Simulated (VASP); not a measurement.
# LiMg32O32 (a cell with a defect) in VASP: single point with PBEsol

Aim: the single point of LiMg32O32 (a cell with a defect) with PBEsol.

All numbers are computed with VASP 6.6.1; they aren't measurements. Logs are shortened: lines on timing, memory, paths and dates and some standing lists are left out, and cuts for length are marked.

### 1 The cell of the first run

The cell holds a defect, 65 atoms: a = 8.429 Å, b = 8.429 Å, c = 8.429 Å, α = 90.00°, β = 90.00°, γ = 90.00°.

### 2 Single point, PBEsol

Contents of INCAR:

```
PREC = Accurate
ENCUT = 520
EDIFF = 1E-7
ISMEAR = -1
SIGMA = 0.05
LREAL = Auto
LASPH = True
NELM = 80
ALGO = Normal
ISIF = 2
LWAVE = False
LCHARG = True
GGA = PS
LELF = True
LVHAR = True
NBANDS = 168
NELECT = 258.0
ISYM = 0
```

Contents of KPOINTS:

```
Automatic mesh
0
Gamma
  1 1 1
  0.25 0.25 0.25
```

Contents of POSCAR:

```
LiMg32O32
1.0
    8.4288080000      0.0000000000      0.0000000000
    0.0000000000      8.4288080000      0.0000000000
    0.0000000000      0.0000000000      8.4288080000
O Mg Li
32 32 1
Direct
    0.2500000000      0.0000000000      0.0000000000
    0.2500000000      0.0000000000      0.5000000000
    0.2500000000      0.5000000000      0.0000000000
    0.2500000000      0.5000000000      0.5000000000
    0.7500000000      0.0000000000      0.0000000000
    0.7500000000      0.0000000000      0.5000000000
    0.7500000000      0.5000000000      0.0000000000
    0.7500000000      0.5000000000      0.5000000000
    0.0000000000      0.2500000000      0.0000000000
    0.0000000000      0.2500000000      0.5000000000
    0.0000000000      0.7500000000      0.0000000000
    0.0000000000      0.7500000000      0.5000000000
    0.5000000000      0.2500000000      0.0000000000
    0.5000000000      0.2500000000      0.5000000000
    0.5000000000      0.7500000000      0.0000000000
    0.5000000000      0.7500000000      0.5000000000
    0.0000000000      0.0000000000      0.2500000000
    0.0000000000      0.0000000000      0.7500000000
    0.0000000000      0.5000000000      0.2500000000
    0.0000000000      0.5000000000      0.7500000000
    0.5000000000      0.0000000000      0.2500000000
    0.5000000000      0.0000000000      0.7500000000
    0.5000000000      0.5000000000      0.2500000000
    0.5000000000      0.5000000000      0.7500000000
    0.2500000000      0.2500000000      0.2500000000
    0.2500000000      0.2500000000      0.7500000000
    0.2500000000      0.7500000000      0.2500000000
    0.2500000000      0.7500000000      0.7500000000
    0.7500000000      0.2500000000      0.2500000000
    0.7500000000      0.2500000000      0.7500000000
    0.7500000000      0.7500000000      0.2500000000
    0.7500000000      0.7500000000      0.7500000000
    0.0000000000      0.0000000000      0.0000000000
    0.0000000000      0.0000000000      0.5000000000
    0.0000000000      0.5000000000      0.0000000000
    0.0000000000      0.5000000000      0.5000000000
    0.5000000000      0.0000000000      0.0000000000
    0.5000000000      0.0000000000      0.5000000000
    0.5000000000      0.5000000000      0.0000000000
    0.5000000000      0.5000000000      0.5000000000
    0.2500000000      0.2500000000      0.0000000000
    0.2500000000      0.2500000000      0.5000000000
    0.2500000000      0.7500000000      0.0000000000
    0.2500000000      0.7500000000      0.5000000000
    0.7500000000      0.2500000000      0.0000000000
    0.7500000000      0.2500000000      0.5000000000
    0.7500000000      0.7500000000      0.0000000000
    0.7500000000      0.7500000000      0.5000000000
    0.2500000000      0.0000000000      0.2500000000
    0.2500000000      0.0000000000      0.7500000000
    0.2500000000      0.5000000000      0.2500000000
    0.2500000000      0.5000000000      0.7500000000
    0.7500000000      0.0000000000      0.2500000000
    0.7500000000      0.0000000000      0.7500000000
    0.7500000000      0.5000000000      0.2500000000
    0.7500000000      0.5000000000      0.7500000000
    0.0000000000      0.2500000000      0.2500000000
    0.0000000000      0.2500000000      0.7500000000
    0.0000000000      0.7500000000      0.2500000000
    0.0000000000      0.7500000000      0.7500000000
    0.5000000000      0.2500000000      0.2500000000
    0.5000000000      0.2500000000      0.7500000000
    0.5000000000      0.7500000000      0.2500000000
    0.5000000000      0.7500000000      0.7500000000
    0.3750000000      0.3750000000      0.3750000000
```

Potentials or basis: VASP PAW PBE potentials, release 64 (O, Mg, Li_sv).

Command:

```console
$ cat potpaw_PBE.64/O/POTCAR potpaw_PBE.64/Mg/POTCAR potpaw_PBE.64/Li_sv/POTCAR > POTCAR
$ mpirun -np 1 vasp_std > vasp.out
```

OUTCAR:

```text
PREC = Accurate
   ENCUT = 520
   EDIFF = 1E-7
   ISMEAR = -1
   LREAL = Auto
   LASPH = True
   NELM = 80
   ISIF = 2
   GGA = PS
   NELECT = 258.0
   ISYM = 0

 ion  position               nearest neighbor table
   1  0.250  0.000  0.000-  33 2.11  37 2.11  41 2.11  43 2.11  49 2.11  50 2.11
   2  0.250  0.000  0.500-  34 2.11  38 2.11  42 2.11  44 2.11  49 2.11  50 2.11
   3  0.250  0.500  0.000-  35 2.11  39 2.11  41 2.11  43 2.11  51 2.11  52 2.11
   4  0.250  0.500  0.500-  65 1.82  40 2.11  42 2.11  44 2.11  51 2.11  52 2.11  36 2.11
   5  0.750  0.000  0.000-  33 2.11  37 2.11  45 2.11  47 2.11  53 2.11  54 2.11
   6  0.750  0.000  0.500-  34 2.11  38 2.11  46 2.11  48 2.11  53 2.11  54 2.11
   7  0.750  0.500  0.000-  35 2.11  39 2.11  45 2.11  47 2.11  55 2.11  56 2.11
   8  0.750  0.500  0.500-  36 2.11  40 2.11  46 2.11  48 2.11  55 2.11  56 2.11
   9  0.000  0.250  0.000-  33 2.11  35 2.11  41 2.11  45 2.11  57 2.11  58 2.11
  10  0.000  0.250  0.500-  34 2.11  36 2.11  42 2.11  46 2.11  57 2.11  58 2.11
  11  0.000  0.750  0.000-  33 2.11  35 2.11  43 2.11  47 2.11  59 2.11  60 2.11
  12  0.000  0.750  0.500-  34 2.11  36 2.11  44 2.11  48 2.11  59 2.11  60 2.11
  13  0.500  0.250  0.000-  37 2.11  39 2.11  41 2.11  45 2.11  61 2.11  62 2.11
  14  0.500  0.250  0.500-  65 1.82  40 2.11  42 2.11  46 2.11  61 2.11  62 2.11  38 2.11
  15  0.500  0.750  0.000-  37 2.11  39 2.11  43 2.11  47 2.11  63 2.11  64 2.11
  16  0.500  0.750  0.500-  38 2.11  40 2.11  44 2.11  48 2.11  63 2.11  64 2.11
  17  0.000  0.000  0.250-  33 2.11  34 2.11  49 2.11  53 2.11  57 2.11  59 2.11
[... 66 lines left out ...]
                            35 2.98  36 2.98  41 2.98  42 2.98  45 2.98  46 2.98  50 2.98  52 2.98
  59  0.000  0.750  0.250-  11 2.11  12 2.11  17 2.11  19 2.11  27 2.11  31 2.11  33 2.98  34 2.98
                            35 2.98  36 2.98  43 2.98  44 2.98  47 2.98  48 2.98  49 2.98  51 2.98
  60  0.000  0.750  0.750-  11 2.11  12 2.11  18 2.11  20 2.11  28 2.11  32 2.11  33 2.98  34 2.98
                            35 2.98  36 2.98  43 2.98  44 2.98  47 2.98  48 2.98  50 2.98  52 2.98
  61  0.500  0.250  0.250-  65 1.82  14 2.11  21 2.11  23 2.11  25 2.11  29 2.11  13 2.11  38 2.98
                            39 2.98  40 2.98  41 2.98  42 2.98  45 2.98  46 2.98  49 2.98  51 2.98
  62  0.500  0.250  0.750-  13 2.11  14 2.11  22 2.11  24 2.11  26 2.11  30 2.11  37 2.98  38 2.98
                            39 2.98  40 2.98  41 2.98  42 2.98  45 2.98  46 2.98  50 2.98  52 2.98
  63  0.500  0.750  0.250-  15 2.11  16 2.11  21 2.11  23 2.11  27 2.11  31 2.11  37 2.98  38 2.98
                            39 2.98  40 2.98  43 2.98  44 2.98  47 2.98  48 2.98  49 2.98  51 2.98
  64  0.500  0.750  0.750-  15 2.11  16 2.11  22 2.11  24 2.11  28 2.11  32 2.11  37 2.98  38 2.98
                            39 2.98  40 2.98  43 2.98  44 2.98  47 2.98  48 2.98  50 2.98  52 2.98
  65  0.375  0.375  0.375-   4 1.82  14 1.82  23 1.82  25 1.82  40 1.82  42 1.82  51 1.82  61 1.82

IMPORTANT INFORMATION: All symmetrisations will be switched off!
NOSYMM: (Re-)initialisation of all symmetry stuff for point group C_1.

----------------------------------------------------------------------------------------

                                     Primitive cell

  volume of cell :     598.8230

  direct lattice vectors                    reciprocal lattice vectors
     8.428808000  0.000000000  0.000000000     0.118640738  0.000000000  0.000000000
     0.000000000  8.428808000  0.000000000     0.000000000  0.118640738  0.000000000
     0.000000000  0.000000000  8.428808000     0.000000000  0.000000000  0.118640738

  length of vectors
     8.428808000  8.428808000  8.428808000     0.118640738  0.118640738  0.118640738

  position of ions in fractional coordinates (direct lattice)
     0.250000000  0.000000000  0.000000000
     0.250000000  0.000000000  0.500000000
     0.250000000  0.500000000  0.000000000
     0.250000000  0.500000000  0.500000000
     0.750000000  0.000000000  0.000000000
     0.750000000  0.000000000  0.500000000
[... 57 lines left out ...]
     0.500000000  0.750000000  0.750000000
     0.375000000  0.375000000  0.375000000

  ion indices of the primitive-cell ions
   primitive index   ion index
                 1           1
                 2           2
                 3           3
                 4           4
                 5           5
                 6           6
[... 57 lines left out ...]
                64          64
                65          65

----------------------------------------------------------------------------------------

 KPOINTS: Automatic mesh

Automatic generation of k-mesh.
 Grid dimensions read from file:
 generate k-points for:    1    1    1

 Generating k-lattice:

  Cartesian coordinates                     Fractional coordinates (reciprocal lattice)
     0.118640738  0.000000000  0.000000000     1.000000000  0.000000000  0.000000000
     0.000000000  0.118640738  0.000000000     0.000000000  1.000000000  0.000000000
     0.000000000  0.000000000  0.118640738     0.000000000  0.000000000  1.000000000

  Length of vectors
     0.118640738  0.118640738  0.118640738

  Shift w.r.t. Gamma in fractional coordinates (k-lattice)
     0.250000000  0.250000000  0.250000000

 Subroutine IBZKPT returns following result:
 ===========================================

 Found      4 irreducible k-points:

 Following reciprocal coordinates:
            Coordinates               Weight
  0.250000  0.250000  0.250000      2.000000
 -0.250000  0.250000  0.250000      2.000000
 -0.250000 -0.250000  0.250000      2.000000
  0.250000 -0.250000  0.250000      2.000000
   k-points           NKPTS =      4   k-points in BZ     NKDIM =      4   number of bands    NBANDS=    168
   number of dos      NEDOS =    301   number of ions     NIONS =     65
   total plane-waves  NPLWV = 262144
   dimension x,y,z NGX =    64 NGY =   64 NGZ =   64
   dimension x,y,z NGXF=   128 NGYF=  128 NGZF=  128
   ions per type =              32  32   1
   NGX,Y,Z   is equivalent  to a cutoff of  12.62, 12.62, 12.62 a.u.
   NGXF,Y,Z  is equivalent  to a cutoff of  25.25, 25.25, 25.25 a.u.
 SYSTEM =  unknown system
   PREC   = accura    normal or accurate (medium, high low for compatibility)
   ISTART =      0    job   : 0-new  1-cont  2-samecut
   ICHARG =      2    charge: 1-file 2-atom 10-const
   ISPIN  =      1    spin polarized calculation?
   LNONCOLLINEAR =      F non collinear calculations
   LSORBIT =      F    spin-orbit coupling
   LASPH  =      T    aspherical Exc in radial PAW
   ENCUT  =  520.0 eV  38.22 Ry    6.18 a.u.  15.67 15.67 15.67*2*pi/ulx,y,z
   NELM   =     80;   NELMIN=  2; NELMDL= -5     # of ELM steps
   EDIFF  = 0.1E-06   stopping-criterion for ELM
   LREAL  =      T    real-space projection
   EDIFFG = 0.1E-05   stopping-criterion for IOM
   NSW    =      0    number of steps for IOM
   IBRION =     -1    ionic relax: 0-MD 1-quasi-New 2-CG
   NFREE  =      0    steps in history (QN), initial steepest desc. (CG)
   ISIF   =      2    stress and relaxation
   ISYM   =      0    0-nonsym 1-usesym 2-fastsym
   POTIM  = 0.5000    time-step for ionic-motion
   TEBEG  =    0.0;   TEEND  =   0.0 temperature during run
   PSTRESS=    0.0 pullay stress
   NELECT =     258.0000    total number of electrons
   NUPDOWN=      -1.0000    fix difference up-down
   EMIN   =  10.00;   EMAX   =-10.00  energy-range for DOS
   EFERMI =   0.00;   METHOD = LEGACY
   ISMEAR =    -1;   SIGMA  =   0.05  broadening in eV -4-tet -1-fermi 0-gaus
   EFERMI_NEDOS =   21; number of points for ismear=-14 and -15
   IALGO  =     38    algorithm
   IMIX   =      4    mixing-type and parameters
     AMIX     =   0.40;   BMIX     =  1.00
     AMIX_MAG =   1.60;   BMIX_MAG =  1.00
  volume/ion in A,a.u.               =       9.21        62.17
  Fermi-wavevector in a.u.,A,eV,Ry     =   1.236465  2.336580 20.801216  1.528846
  Thomas-Fermi vector in A             =   2.371073
   LORBIT       =      0    0 simple, 1 ext, 2 COOP (PROOUT), +10 PAW based schemes
   GGA     = PS    functional components
   LHFCALC =     F    Hartree Fock is set to
   AEXX    =    0.0000 exact exchange contribution
   IVDW    =     0    specifies the selected vdW correction
   LEPSILON=     F    determine dielectric tensor
   LRPA    =     F    only Hartree local field effects (RPA)
 non-spin polarized calculation
  energy-cutoff  :      520.00
  volume of cell :      598.82
 maximum number of plane-waves:     16125
 NGX is ok and might be reduce to    64
   NGX = 31   NGY = 31   NGZ = 31

 number of electron     257.9999886 magnetization

 Free energy of the ion-electron system (eV)
  ---------------------------------------------------
  ext. energy  EPLUGINS =         0.00000000
  ---------------------------------------------------
  free energy    TOTEN  =      -403.47761027 eV

  energy without entropy =     -403.47761027  energy(sigma->0) =     -403.47761027

 E-fermi :   4.3595     XC(G=0): -11.3187

 val. band max:        3.1369484442   @ k =  -0.2500  -0.2500   0.2500
 cond. band min:       8.6651998777   @ k =  -0.2500   0.2500   0.2500
 fundamental gap:      5.5282514335
 Fermi energy:         4.3594685770

 k-point     1 :       0.2500    0.2500    0.2500
  band No.  band energies     occupation
      1     -43.4373      2.00000
      2     -14.5492      2.00000
      3     -14.2268      2.00000
      4     -14.2229      2.00000
      5     -14.2229      2.00000
      6     -13.5308      2.00000
[... 565 lines left out ...]
    140      11.5749      0.00000
    141      11.8101      0.00000
 [bands above 141 left out]

------------------------ aborting loop because EDIFF is reached ----------------------------------------

  FORCE on cell =-STRESS in cart. coord.  units (eV):
  Direction    XX          YY          ZZ          XY          YZ          ZX
  --------------------------------------------------------------------------------------
  -------------------------------------------------------------------------------------
  Total       -1.5172771     -1.5172725     -1.5172737      0.0000043     -0.0000105      0.0000032
  in kB       -4.0595418     -4.0595293     -4.0595326      0.0000115     -0.0000280      0.0000085
  external PRESSURE =      -4.0595346 kB  Pullay stress =       0.0000000 kB

 VOLUME and BASIS-vectors are now :
 -----------------------------------------------------------------------------
  energy-cutoff  :      520.00
  volume of cell :      598.82
      direct lattice vectors                 reciprocal lattice vectors
     8.428808000  0.000000000  0.000000000     0.118640738  0.000000000  0.000000000
     0.000000000  8.428808000  0.000000000     0.000000000  0.118640738  0.000000000
     0.000000000  0.000000000  8.428808000     0.000000000  0.000000000  0.118640738

 POSITION                                       TOTAL-FORCE (eV/Angst)
 -----------------------------------------------------------------------------------
      2.10720      0.00000      0.00000         0.062337      0.190821      0.190813
      2.10720      0.00000      4.21440         0.188135      0.342811     -0.188134
      2.10720      4.21440      0.00000         0.188144     -0.188140      0.342801
      2.10720      4.21440      4.21440         0.978062     -0.978064     -0.978054
      6.32161      0.00000      0.00000        -0.064843      0.064858      0.064850
      6.32161      0.00000      4.21440        -0.190814      0.190825     -0.062335
[... 57 lines left out ...]
      4.21440      6.32161      6.32161         0.085785      0.084049      0.084048
      3.16080      3.16080      3.16080         0.000001     -0.000000     -0.000001
 -----------------------------------------------------------------------------------
    total drift:                                0.000035     -0.000023     -0.000057

  FREE ENERGIE OF THE ION-ELECTRON SYSTEM (eV)
  ---------------------------------------------------
  free  energy   TOTEN  =      -403.4776102698 eV

  energy  without entropy=     -403.4776102697  energy(sigma->0) =     -403.47761027
```

Run time: 27 min. Hardware: 1 thread of Intel Xeon 8259CL, shared host; peak memory 0.72 GiB.

What came out:

| Property | Result |
| --- | --- |
| Free energy | -403.4776 eV |
| Largest force | 5.088 eV/Å |

Forces in eV/Å, atoms in the order of the input:
```
O    0.062  0.191  0.191
O    0.188  0.343 -0.188
O    0.188 -0.188  0.343
O    0.978 -0.978 -0.978
O   -0.065  0.065  0.065
O   -0.191  0.191 -0.062
O   -0.191 -0.062  0.191
O   -0.343 -0.188 -0.188
O    0.191  0.062  0.191
O    0.343  0.188 -0.188
O    0.065 -0.065  0.065
O    0.191 -0.191 -0.062
O   -0.188  0.188  0.343
O   -0.978  0.978 -0.978
O   -0.062 -0.191  0.191
O   -0.188 -0.343 -0.188
O    0.191  0.191  0.062
O    0.065  0.065 -0.065
O    0.343 -0.188  0.188
O    0.191 -0.062 -0.191
O   -0.188  0.343  0.188
O   -0.062  0.191 -0.191
O   -0.978 -0.978  0.978
O   -0.188 -0.188 -0.343
O    0.978  0.978  0.978
O    0.188  0.188 -0.343
O    0.188 -0.343  0.188
O    0.062 -0.191 -0.191
O   -0.343  0.188  0.188
O   -0.191  0.062 -0.191
O   -0.191 -0.191  0.062
O   -0.065 -0.065 -0.065
Mg  -0.087 -0.087 -0.087
Mg  -0.084 -0.084  0.086
Mg  -0.084  0.086 -0.084
Mg  -0.571  0.090  0.090
Mg   0.086 -0.084 -0.084
Mg   0.090 -0.571  0.090
Mg   0.090  0.090 -0.571
Mg   2.938  2.938  2.938
Mg  -0.090 -0.090 -0.571
Mg  -2.938 -2.938  2.938
Mg  -0.086  0.084 -0.084
Mg  -0.090  0.571  0.090
Mg   0.084 -0.086 -0.084
Mg   0.571 -0.090  0.090
Mg   0.087  0.087 -0.087
Mg   0.084  0.084  0.086
Mg  -0.090 -0.571 -0.090
Mg  -0.086 -0.084  0.084
Mg  -2.938  2.938 -2.938
Mg  -0.090  0.090  0.571
Mg   0.084 -0.084 -0.086
Mg   0.087 -0.087  0.087
Mg   0.571  0.090 -0.090
Mg   0.084  0.086  0.084
Mg  -0.571 -0.090 -0.090
Mg  -0.084 -0.086  0.084
Mg  -0.084  0.084 -0.086
Mg  -0.087  0.087  0.087
Mg   2.938 -2.938 -2.938
Mg   0.090 -0.090  0.571
Mg   0.090  0.571 -0.090
Mg   0.086  0.084  0.084
Li   0.000  0.000  0.000
```

Caveat: the k points lie up to 0.75 Å⁻¹ apart; the cell carries a net charge on a neutralising background, which shifts energy and pressure; the cell is charged against a uniform background, so pressure and absolute levels hang on convention; the cutoff is under 1.25 times the usual one of these potentials, so pressure, stress and relaxed cells hold a basis-set (Pulay) error; atoms lie so close that the PAW spheres overlap strongly, which falsifies energies and pressures; the PAW data sets were made with another functional, which shifts forces and pressure a little.
